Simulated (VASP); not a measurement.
Output of a VASP run:

### OSZICAR
```
       N       E                     dE             d eps       ncg     rms          rms(c)
DAV:   1     0.229239972760E+03    0.22924E+03   -0.16998E+04  1112   0.102E+03
DAV:   2    -0.156682124752E+02   -0.24491E+03   -0.23287E+03  1240   0.237E+02
DAV:   3    -0.329247644287E+02   -0.17257E+02   -0.16931E+02  1132   0.706E+01
DAV:   4    -0.332215307349E+02   -0.29677E+00   -0.29486E+00  1052   0.102E+01
DAV:   5    -0.332326078348E+02   -0.11077E-01   -0.11072E-01  1098   0.198E+00    0.453E+01
DAV:   6    -0.299612063451E+02    0.32714E+01   -0.11517E+01  1082   0.644E+01    0.143E+01
DAV:   7    -0.292983032143E+02    0.66290E+00   -0.44770E+00  1182   0.480E+01    0.148E+01
DAV:   8    -0.289624856523E+02    0.33582E+00   -0.47448E-01  1186   0.145E+01    0.272E+00
DAV:   9    -0.289649317009E+02   -0.24460E-02   -0.55341E-02  1274   0.165E+00    0.797E-01
DAV:  10    -0.289638754796E+02    0.10562E-02   -0.11819E-03  1068   0.457E-01    0.333E-01
DAV:  11    -0.289635838886E+02    0.29159E-03   -0.22978E-03  1128   0.483E-01    0.108E-01
DAV:  12    -0.289635913351E+02   -0.74465E-05   -0.21128E-04  1074   0.158E-01    0.579E-02
DAV:  13    -0.289635908704E+02    0.46470E-06   -0.84632E-06  1050   0.174E-02
   1 F= -.28963591E+02 E0= -.28953792E+02  d E =-.195983E-01  mag=     0.9842
```

### OUTCAR
```
------------------------ aborting loop because EDIFF is reached ----------------------------------------
  FORCE on cell =-STRESS in cart. coord.  units (eV):
  Direction    XX          YY          ZZ          XY          YZ          ZX
  --------------------------------------------------------------------------------------
  Total        3.1315358      3.1315357      2.9749109      0.0000000      0.0000000     -0.0000000
  in kB       29.8295879     29.8295870     28.3376499      0.0000004      0.0000000     -0.0000000
  external PRESSURE =      29.3322749 kB  Pullay stress =       0.0000000 kB
  volume of cell :      168.20
      direct lattice vectors                 reciprocal lattice vectors
     2.987275000  1.724704000  5.441012000     0.167376623  0.096634939  0.061263113
    -2.987275000  1.724704000  5.441012000    -0.167376623  0.096634939  0.061263113
     0.000000000 -3.449408000  5.441012000     0.000000000 -0.193269879  0.061263113
 POSITION                                       TOTAL-FORCE (eV/Angst)
 -----------------------------------------------------------------------------------
      0.00000      0.00000      0.00000         0.000000     -0.000000      0.000000
      1.15551     -1.68830      9.59212        -0.672182      0.008503     -0.467250
     -1.15551      1.68830      6.73091         0.672182     -0.008503      0.467250
      0.88435      1.84485      9.59212         0.328727     -0.586378     -0.467250
     -0.88435     -1.84485      6.73091        -0.328727      0.586378      0.467250
     -2.03986     -0.15655      9.59212         0.343454      0.577875     -0.467250
      2.03986      0.15655      6.73091        -0.343454     -0.577875      0.467250
 -----------------------------------------------------------------------------------
    total drift:                                0.000000     -0.000000     -0.000000
  FREE ENERGIE OF THE ION-ELECTRON SYSTEM (eV)
  ---------------------------------------------------
  free  energy   TOTEN  =       -28.9635908704 eV

  energy  without entropy=      -28.9439925561  energy(sigma->0) =      -28.95379171

 total charge

# of ion       s       p       d       tot
------------------------------------------
    1        0.599   0.819   4.597   6.015
    2        1.604   3.463   0.000   5.067
    3        1.604   3.463   0.000   5.067
    4        1.604   3.463   0.000   5.067
    5        1.604   3.463   0.000   5.067
    6        1.604   3.463   0.000   5.067
    7        1.604   3.463   0.000   5.067
--------------------------------------------------
tot         10.223  21.596   4.597  36.416

 magnetization (x)

# of ion       s       p       d       tot
------------------------------------------
    1        0.008   0.008   0.722   0.738
    2        0.000   0.017   0.000   0.018
    3        0.000   0.017   0.000   0.018
    4        0.000   0.017   0.000   0.018
    5        0.000   0.017   0.000   0.018
    6        0.000   0.017   0.000   0.018
    7        0.000   0.017   0.000   0.018
--------------------------------------------------
tot          0.011   0.112   0.722   0.845
```
(Selected blocks of OUTCAR.)

**POSCAR**
```
ReCl6
1
    2.9872750000     1.7247040000     5.4410120000
   -2.9872750000     1.7247040000     5.4410120000
    0.0000000000    -3.4494080000     5.4410120000
Re Cl
1 6
Direct
  0.0000000000   0.0000000000   0.0000000000
  0.6179000000   0.2310900000   0.9139400000
  0.3821000000   0.7689100000   0.0860600000
  0.9139400000   0.6179000000   0.2310900000
  0.0860600000   0.3821000000   0.7689100000
  0.2310900000   0.9139400000   0.6179000000
  0.7689100000   0.0860600000   0.3821000000
```

Problem. Reconstruct the remaining input files.

Solution. One answer among several that fit: the input of the run itself, PBEsol GGA, plane waves, VASP's PBE PAW potentials (set 64).

**INCAR**
```
SYSTEM = ReCl6
PREC = Accurate
ENCUT = 300
EDIFF = 1E-6
NELM = 100
ALGO = Normal
LREAL = .FALSE.
LASPH = .TRUE.
ISMEAR = 0
SIGMA = 0.1
GGA = PS
LMAXMIX = 6
LWAVE = .FALSE.
LCHARG = .FALSE.
ISIF = 2
ISPIN = 2
LORBIT = 11
```

**KPOINTS**
```
Automatic mesh
0
Gamma
3 3 3
0 0 0
```

POTCAR, in this order: Re Cl (PBE.64 set). Program: vasp_std. The INCAR's line for the spin-polarised start is left out here.

At this cut-off the stress carries a Pulay error, which pulls relaxed volumes low. The run has a spin-polarised start. The moment was started on Re alone, and with one Re per cell all Re moments are parallel; other spin orders were not tried in this run.

The structure comes from a computed database's ReCl6 entry (R-3); how it stands against other phases isn't given here. The cell is that entry's with the lattice scaled by 0.98, which makes its volume 5.9 % smaller, and nothing was relaxed in this run. The k-mesh is coarse (spacing up to 0.42 per Å, 2π included), so the numbers may not be converged in it.
